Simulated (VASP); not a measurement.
VASP runs on Ga (space group Cmce) share one base input (PBE GGA, plane waves, VASP's PBE PAW potentials (set 64)) and change the settings named in each case.

File POSCAR:
```
Ga
1
    2.1925350000    -3.7587210000     0.0000000000
    2.1925350000     3.7587210000     0.0000000000
    0.0000000000     0.0000000000     4.5072120000
Ga
4
Direct
  0.6557000000   0.3443000000   0.4154000000
  0.3443000000   0.6557000000   0.5846000000
  0.8443000000   0.1557000000   0.9154000000
  0.1557000000   0.8443000000   0.0846000000
```

File KPOINTS:
```
Automatic mesh
0
Gamma
7 7 6
0 0 0
```

INCAR:
```
SYSTEM = Ga
PREC = Accurate
ENCUT = 300
EDIFF = 1E-6
NELM = 100
ALGO = Normal
LREAL = .FALSE.
LASPH = .TRUE.
ISMEAR = 0
SIGMA = 0.272
GGA = PE
LMAXMIX = 4
LWAVE = .FALSE.
LCHARG = .FALSE.
ISIF = 2
```

POTCAR, in this order: Ga_d (PBE.64 set). Program: vasp_std.

```json
[
 {"change": "base run", "E(σ→0) (eV/atom)": "-2.8777", "pressure (GPa)": "5.42", "largest force (eV/Å)": "0.044", "−TS (eV)": "-0.0256"},
 {"change": "GGA removed, POTCAR Ga_d (LDA.64 set)", "E(σ→0) (eV/atom)": "-3.6069", "pressure (GPa)": "-0.83", "largest force (eV/Å)": "0.006", "−TS (eV)": "-0.0274"},
 {"change": "GGA_COMPAT = .FALSE., LNONCOLLINEAR = .TRUE., LSORBIT = .TRUE., MAGMOM = 0.0 0.0 0.0 0.0 0.0 0.0 0.0 0.0 0.0 0.0 0.0 0.0, program vasp_ncl", "E(σ→0) (eV/atom)": "-2.8837", "pressure (GPa)": "…", "largest force (eV/Å)": "…", "−TS (eV)": "…"},
 {"change": "KPOINTS 4×4×3 Γ-centred mesh", "E(σ→0) (eV/atom)": "-2.9049", "pressure (GPa)": "5.76", "largest force (eV/Å)": "0.070", "−TS (eV)": "-0.0329"}
]
```

**Question.** Some entries are withheld; supply them.

**Answer.** 
- GGA_COMPAT = .FALSE., LNONCOLLINEAR = .TRUE., LSORBIT = .TRUE., MAGMOM = 0.0 0.0 0.0 0.0 0.0 0.0 0.0 0.0 0.0 0.0 0.0 0.0, program vasp_ncl, pressure (GPa): 5.49
- GGA_COMPAT = .FALSE., LNONCOLLINEAR = .TRUE., LSORBIT = .TRUE., MAGMOM = 0.0 0.0 0.0 0.0 0.0 0.0 0.0 0.0 0.0 0.0 0.0 0.0, program vasp_ncl, largest force (eV/Å): 0.045
- GGA_COMPAT = .FALSE., LNONCOLLINEAR = .TRUE., LSORBIT = .TRUE., MAGMOM = 0.0 0.0 0.0 0.0 0.0 0.0 0.0 0.0 0.0 0.0 0.0 0.0, program vasp_ncl, −TS (eV): -0.0255

Energies of different potentials or functionals have different zeros.  At 300 eV the pressure can carry a Pulay error.

Left out are runs that ran out of time, are held back, or changed the cell or the kind of run, fixed moments of cells without a moment, rows past the twelfth, gaps on odd meshes, pressures of charged cells and columns that move by less than the noise.

The structure comes from a computed database's Ga entry; how it stands against other phases isn't given here. The cell was not relaxed at this level, its lattice was scaled by up to 2.5 %.
